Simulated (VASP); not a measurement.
# CsRe (F-43m) in VASP: a series of runs

The runs below take CsRe through band structure, with SCAN, TPSS, TB-mBJ.

Program: VASP 6.6.1. These are calculated values, not measurements. Logs are shortened: lines on timing, memory, paths and dates and some standing lists are left out, and cuts for length are marked.

### Step 1. The crystal as given

It takes space group F-43m (No. 216, cubic). The conventional cell has a = 6.845 Å, b = 6.845 Å, c = 6.845 Å, α = 90.00°, β = 90.00°, γ = 90.00°. Cs (site symmetry -43m) is surrounded by 4 Re at 2.96 Å. Re (site symmetry -43m) is surrounded by 4 Cs at 2.96 Å.

The cell was built by a generator and needn't be a form met in nature.

### Step 2. Band structure, SCAN

File INCAR:

```
  ALGO = Normal
  EDIFF = 1E-7
  ENCUT = 520
  ISIF = 2
  ISMEAR = -1
  LASPH = T
  LCHARG = F
  LMAXMIX = 4
  LMIXTAU = T
  LREAL = F
  LWAVE = F
  METAGGA = SCAN
  NBANDS = 15
  NELM = 100
  PREC = Accurate
  SIGMA = 0.05
```

File KPOINTS:

```
k-points
0
Gamma
  7 7 7
```

File POSCAR:

```
CsRe
1.0
    0.0000000000      3.4223023900      3.4223023900
    3.4223023900      0.0000000000      3.4223023900
    3.4223023900      3.4223023900      0.0000000000
Cs Re
1 1
Direct
    0.2500000000      0.2500000000      0.2500000000
    0.5000000000      0.5000000000      0.5000000000
```

File KPOINTS_OPT:

```
path GXWKGLUWLK,UX
10
line-mode
reciprocal
 0.0000000000  0.0000000000  0.0000000000  G
 0.5000000000  0.0000000000  0.5000000000  X

 0.5000000000  0.0000000000  0.5000000000  X
 0.5000000000  0.2500000000  0.7500000000  W

 0.5000000000  0.2500000000  0.7500000000  W
 0.3750000000  0.3750000000  0.7500000000  K

 0.3750000000  0.3750000000  0.7500000000  K
 0.0000000000  0.0000000000  0.0000000000  G

 0.0000000000  0.0000000000  0.0000000000  G
 0.5000000000  0.5000000000  0.5000000000  L

 0.5000000000  0.5000000000  0.5000000000  L
 0.6250000000  0.2500000000  0.6250000000  U

 0.6250000000  0.2500000000  0.6250000000  U
 0.5000000000  0.2500000000  0.7500000000  W

 0.5000000000  0.2500000000  0.7500000000  W
 0.5000000000  0.5000000000  0.5000000000  L

 0.5000000000  0.5000000000  0.5000000000  L
 0.3750000000  0.3750000000  0.7500000000  K

 0.6250000000  0.2500000000  0.6250000000  U
 0.5000000000  0.0000000000  0.5000000000  X
```

Potentials or basis: VASP PAW PBE potentials, release 64 (Cs_sv, Re).

Launch:

```console
cat potpaw_PBE.64/Cs_sv/POTCAR potpaw_PBE.64/Re/POTCAR > POTCAR
mpirun -np 1 vasp_std > vasp.out
```

OUTCAR:

```text
EDIFF = 1E-7
   ENCUT = 520
   ISIF = 2
   ISMEAR = -1
   LASPH = T
   LREAL = F
   METAGGA = SCAN
   NELM = 100
   PREC = Accurate

 ion  position               nearest neighbor table
   1  0.250  0.250  0.250-   2 2.96   2 2.96   2 2.96   2 2.96
   2  0.500  0.500  0.500-   1 2.96   1 2.96   1 2.96   1 2.96

  LATTYP: Found a face centered cubic cell.
 ALAT       =     6.8446047800

  Lattice vectors:

 A1 = (   0.0000000000,   3.4223023900,   3.4223023900)
 A2 = (   3.4223023900,   0.0000000000,   3.4223023900)
 A3 = (   3.4223023900,   3.4223023900,   0.0000000000)

Analysis of symmetry for initial positions (statically):
=====================================================================
 Subroutine PRICEL returns:
 Original cell was already a primitive cell.

 Routine SETGRP: Setting up the symmetry group for a
 face centered cubic supercell.

 Subroutine GETGRP returns: Found 24 space group operations
 (whereof 24 operations were pure point group operations)
 out of a pool of 48 trial point group operations.

The static configuration has the point symmetry T_d .

Analysis of symmetry for dynamics (positions and initial velocities):
=====================================================================
 Subroutine PRICEL returns:
 Original cell was already a primitive cell.

 Routine SETGRP: Setting up the symmetry group for a
 face centered cubic supercell.

 Subroutine GETGRP returns: Found 24 space group operations
 (whereof 24 operations were pure point group operations)
 out of a pool of 48 trial point group operations.

The dynamic configuration has the point symmetry T_d .

 Subroutine INISYM returns: Found 24 space group operations
 (whereof 24 operations are pure point group operations),
 and found     1 'primitive' translations

----------------------------------------------------------------------------------------

                                     Primitive cell

  volume of cell :      80.1651

  direct lattice vectors                    reciprocal lattice vectors
     0.000000000  3.422302390  3.422302390    -0.146100474  0.146100474  0.146100474
     3.422302390  0.000000000  3.422302390     0.146100474 -0.146100474  0.146100474
     3.422302390  3.422302390  0.000000000     0.146100474  0.146100474 -0.146100474

  length of vectors
     4.839866454  4.839866454  4.839866454     0.253053443  0.253053443  0.253053443

  position of ions in fractional coordinates (direct lattice)
     0.250000000  0.250000000  0.250000000
     0.500000000  0.500000000  0.500000000

  ion indices of the primitive-cell ions
   primitive index   ion index
                 1           1
                 2           2

----------------------------------------------------------------------------------------

 KPOINTS: k-points

Automatic generation of k-mesh.
 Grid dimensions read from file:
 generate k-points for:    7    7    7

 Generating k-lattice:

  Cartesian coordinates                     Fractional coordinates (reciprocal lattice)
    -0.020871496  0.020871496  0.020871496     0.142857143  0.000000000  0.000000000
     0.020871496 -0.020871496  0.020871496     0.000000000  0.142857143  0.000000000
     0.020871496  0.020871496 -0.020871496     0.000000000  0.000000000  0.142857143

  Length of vectors
     0.036150492  0.036150492  0.036150492

  Shift w.r.t. Gamma in fractional coordinates (k-lattice)
     0.000000000  0.000000000  0.000000000

 Subroutine IBZKPT returns following result:
 ===========================================

 Found     20 irreducible k-points:

 Following reciprocal coordinates:
            Coordinates               Weight
  0.000000  0.000000  0.000000      1.000000
  0.142857  0.000000  0.000000      8.000000
  0.285714  0.000000  0.000000      8.000000
  0.428571  0.000000  0.000000      8.000000
  0.142857  0.142857  0.000000      6.000000
  0.285714  0.142857  0.000000     24.000000
[... 12 lines left out ...]
 -0.428571  0.428571  0.142857     24.000000
 -0.285714  0.428571  0.142857     24.000000
   k-points           NKPTS =     20   k-points in BZ     NKDIM =     20   number of bands    NBANDS=     15
   number of dos      NEDOS =    301   number of ions     NIONS =      2
   total plane-waves  NPLWV =  46656
   dimension x,y,z NGX =    36 NGY =   36 NGZ =   36
   dimension x,y,z NGXF=    72 NGYF=   72 NGZF=   72
   ions per type =               1   1
   NGX,Y,Z   is equivalent  to a cutoff of  12.37, 12.37, 12.37 a.u.
   NGXF,Y,Z  is equivalent  to a cutoff of  24.73, 24.73, 24.73 a.u.
 SYSTEM =  unknown system
   PREC   = accura    normal or accurate (medium, high low for compatibility)
   ISTART =      0    job   : 0-new  1-cont  2-samecut
   ICHARG =      2    charge: 1-file 2-atom 10-const
   ISPIN  =      1    spin polarized calculation?
   LNONCOLLINEAR =      F non collinear calculations
   LSORBIT =      F    spin-orbit coupling
   LASPH  =      T    aspherical Exc in radial PAW
   ENCUT  =  520.0 eV  38.22 Ry    6.18 a.u.   9.00  9.00  9.00*2*pi/ulx,y,z
   NELM   =    100;   NELMIN=  2; NELMDL= -5     # of ELM steps
   EDIFF  = 0.1E-06   stopping-criterion for ELM
   LREAL  =      F    real-space projection
   EDIFFG = 0.1E-05   stopping-criterion for IOM
   NSW    =      0    number of steps for IOM
   IBRION =     -1    ionic relax: 0-MD 1-quasi-New 2-CG
   NFREE  =      0    steps in history (QN), initial steepest desc. (CG)
   ISIF   =      2    stress and relaxation
   ISYM   =      2    0-nonsym 1-usesym 2-fastsym
   POTIM  = 0.5000    time-step for ionic-motion
   TEBEG  =    0.0;   TEEND  =   0.0 temperature during run
   PSTRESS=    0.0 pullay stress
   NELECT =      16.0000    total number of electrons
   NUPDOWN=      -1.0000    fix difference up-down
   EMIN   =  10.00;   EMAX   =-10.00  energy-range for DOS
   EFERMI =   0.00;   METHOD = LEGACY
   ISMEAR =    -1;   SIGMA  =   0.05  broadening in eV -4-tet -1-fermi 0-gaus
   EFERMI_NEDOS =   21; number of points for ismear=-14 and -15
   IALGO  =     38    algorithm
   IMIX   =      4    mixing-type and parameters
     AMIX     =   0.40;   BMIX     =  1.00
     AMIX_MAG =   1.60;   BMIX_MAG =  1.00
  volume/ion in A,a.u.               =      40.08       270.49
  Fermi-wavevector in a.u.,A,eV,Ry     =   0.956724  1.807945 12.453683  0.915320
  Thomas-Fermi vector in A             =   2.085677
   LORBIT       =      0    0 simple, 1 ext, 2 COOP (PROOUT), +10 PAW based schemes
   METAGGA = SCAN    functional components
   LHFCALC =     F    Hartree Fock is set to
   AEXX    =    0.0000 exact exchange contribution
   IVDW    =     0    specifies the selected vdW correction
   LEPSILON=     F    determine dielectric tensor
   LRPA    =     F    only Hartree local field effects (RPA)
 non-spin polarized calculation
  energy-cutoff  :      520.00
  volume of cell :       80.17
 maximum number of plane-waves:      2180
   NGX = 17   NGY = 17   NGZ = 17

 number of electron      16.0000002 magnetization

 Free energy of the ion-electron system (eV)
  ---------------------------------------------------
  ext. energy  EPLUGINS =         0.00000000
  ---------------------------------------------------
  free energy    TOTEN  =       -99.75943867 eV

  energy without entropy =      -99.70092525  energy(sigma->0) =      -99.73018196

 E-fermi :   1.0611     XC(G=0):  -9.0210

 val. band max:        1.0571799091   @ k =   0.4286   0.2857   0.0000
 cond. band min:       1.0704875690   @ k =  -0.4286   0.4286   0.0000
 fundamental gap:      0.0133076599
 Fermi energy:         1.0611401155

 k-point     1 :       0.0000    0.0000    0.0000
  band No.  band energies     occupation
      1     -21.4484      2.00000
      2      -8.0123      2.00000
      3      -8.0122      2.00000
      4      -8.0122      2.00000
      5      -1.3913      2.00000
      6       0.4372      1.99999
      7       0.4442      1.99999
      8       1.5943      0.00005
      9       1.5947      0.00005
     10       1.5947      0.00005
     11       4.6612      0.00000
     12       4.6612      0.00000
     13       4.6615      0.00000
     14       8.0926      0.00000
     15       9.3852      0.00000

 k-point     2 :       0.1429    0.0000    0.0000
  band No.  band energies     occupation
      1     -21.4378      2.00000
      2      -8.1167      2.00000
      3      -8.0110      2.00000
      4      -8.0110      2.00000
      5      -1.0566      2.00000
      6       0.4049      2.00000
      7       0.4115      2.00000
      8       1.3984      0.00235
      9       1.5793      0.00006
     10       1.5796      0.00006
     11       4.1832      0.00000
     12       4.8118      0.00000
     13       4.8120      0.00000
     14       8.8994      0.00000
     15       9.0484      0.00000

 k-point     3 :       0.2857    0.0000    0.0000
  band No.  band energies     occupation
      1     -21.4139      2.00000
      2      -8.3272      2.00000
      3      -8.0086      2.00000
      4      -8.0085      2.00000
      5      -0.3184      2.00000
      6       0.4107      2.00000
      7       0.4168      1.99999
      8       0.9247      1.87730
      9       1.4311      0.00122
     10       1.4319      0.00120
     11       3.8143      0.00000
     12       5.1865      0.00000
     13       5.1871      0.00000
     14       8.8389      0.00000
     15       8.8813      0.00000
[... 271 lines left out ...]
 k-point    19 :      -0.4286    0.4286    0.1429
  band No.  band energies     occupation
      1     -21.3761      2.00000
      2      -8.4873      2.00000
      3      -8.1114      2.00000
      4      -8.0309      2.00000
      5      -0.0154      2.00000
      6       0.1598      2.00000
      7       0.6842      1.99894
      8       0.9877      1.62579
      9       1.1289      0.40999
     10       1.5566      0.00010
     11       3.7448      0.00000
     12       5.5907      0.00000
     13       6.5049      0.00000
     14       7.3190      0.00000
     15       9.0189      0.00000

 k-point    20 :      -0.2857    0.4286    0.1429
  band No.  band energies     occupation
      1     -21.3745      2.00000
      2      -8.4337      2.00000
      3      -8.1870      2.00000
      4      -8.0285      2.00000
      5       0.0019      2.00000
      6       0.2069      2.00000
      7       0.5602      1.99991
      8       1.0131      1.44648
      9       1.3066      0.01465
     10       1.4242      0.00140
     11       4.2570      0.00000
     12       4.9942      0.00000
     13       6.3081      0.00000
     14       7.3973      0.00000
     15       9.1670      0.00000

------------------------ aborting loop because EDIFF is reached ----------------------------------------

  FORCE on cell =-STRESS in cart. coord.  units (eV):
  Direction    XX          YY          ZZ          XY          YZ          ZX
  --------------------------------------------------------------------------------------
  -------------------------------------------------------------------------------------
  Total       -0.4036713     -0.4036713     -0.4036713      0.0000000      0.0000000      0.0000000
  in kB       -8.0677673     -8.0677673     -8.0677673      0.0000000      0.0000000      0.0000000
  external PRESSURE =      -8.0677673 kB  Pullay stress =       0.0000000 kB

 VOLUME and BASIS-vectors are now :
 -----------------------------------------------------------------------------
  energy-cutoff  :      520.00
  volume of cell :       80.17
      direct lattice vectors                 reciprocal lattice vectors
     0.000000000  3.422302390  3.422302390    -0.146100474  0.146100474  0.146100474
     3.422302390  0.000000000  3.422302390     0.146100474 -0.146100474  0.146100474
     3.422302390  3.422302390  0.000000000     0.146100474  0.146100474 -0.146100474

 POSITION                                       TOTAL-FORCE (eV/Angst)
 -----------------------------------------------------------------------------------
      1.71115      1.71115      1.71115         0.000000      0.000000      0.000000
      3.42230      3.42230      3.42230        -0.000000     -0.000000     -0.000000
 -----------------------------------------------------------------------------------
    total drift:                               -0.000000     -0.000000     -0.000000

  FREE ENERGIE OF THE ION-ELECTRON SYSTEM (eV)
  ---------------------------------------------------
  free  energy   TOTEN  =       -99.7594386715 eV

  energy  without entropy=      -99.7009252493  energy(sigma->0) =      -99.73018196
```

It took 6.7 min on 1 thread of Intel Xeon Platinum 8259CL at 2.50GHz (Skylake/Cascade Lake), shared host; peak memory 0.22 GiB.

What came out:

```yaml
Free_energy: -99.7594 eV
Pressure: -0.8 GPa
Band_gap_along_the_path: none (metal or under the smearing width)
```

Levels at the corners of the path, in eV from the Fermi level:
| point | band 5 | band 6 | band 7 | band 8 | band 9 | band 10 | band 11 | band 12 |
| --- | --- | --- | --- | --- | --- | --- | --- | --- |
| Γ | -2.45 | -0.62 | -0.62 | 0.53 | 0.53 | 0.53 | 3.60 | 3.60 |
| X | -1.14 | -0.98 | -0.17 | -0.16 | -0.14 | 0.76 | 2.30 | 5.35 |
| X | -1.14 | -0.98 | -0.17 | -0.16 | -0.14 | 0.76 | 2.30 | 5.35 |
| W | -1.06 | -0.91 | -0.49 | -0.05 | 0.29 | 0.40 | 3.33 | 3.76 |
| W | -1.06 | -0.91 | -0.49 | -0.05 | 0.29 | 0.40 | 3.33 | 3.76 |
| K | -1.10 | -0.81 | -0.48 | -0.06 | 0.13 | 0.45 | 2.83 | 4.73 |
| K | -1.10 | -0.81 | -0.48 | -0.06 | 0.13 | 0.45 | 2.83 | 4.73 |
| Γ | -2.45 | -0.62 | -0.62 | 0.53 | 0.53 | 0.53 | 3.60 | 3.60 |
| Γ | -2.45 | -0.62 | -0.62 | 0.53 | 0.53 | 0.53 | 3.60 | 3.60 |
| L | -0.83 | -0.50 | -0.50 | -0.49 | 0.06 | 0.06 | 3.07 | 4.48 |
| L | -0.83 | -0.50 | -0.50 | -0.49 | 0.06 | 0.06 | 3.07 | 4.48 |
| U | -1.11 | -0.81 | -0.48 | -0.06 | 0.13 | 0.45 | 2.83 | 4.73 |
| U | -1.11 | -0.81 | -0.48 | -0.06 | 0.13 | 0.45 | 2.83 | 4.73 |
| W | -1.06 | -0.91 | -0.49 | -0.05 | 0.29 | 0.40 | 3.33 | 3.76 |
| W | -1.06 | -0.91 | -0.49 | -0.05 | 0.29 | 0.40 | 3.33 | 3.76 |
| L | -0.83 | -0.50 | -0.50 | -0.49 | 0.06 | 0.06 | 3.07 | 4.48 |
| L | -0.83 | -0.50 | -0.50 | -0.49 | 0.06 | 0.06 | 3.07 | 4.48 |
| K | -1.10 | -0.81 | -0.48 | -0.06 | 0.13 | 0.45 | 2.83 | 4.73 |
| U | -1.11 | -0.81 | -0.48 | -0.06 | 0.13 | 0.45 | 2.83 | 4.73 |
| X | -1.14 | -0.98 | -0.17 | -0.16 | -0.14 | 0.76 | 2.30 | 5.35 |

Caveat: the PAW data sets were made with another functional, which shifts forces and pressure a little; spin-orbit coupling is left out, which moves the levels of the heavy elements.

(Part 1 of 2 ends here.)
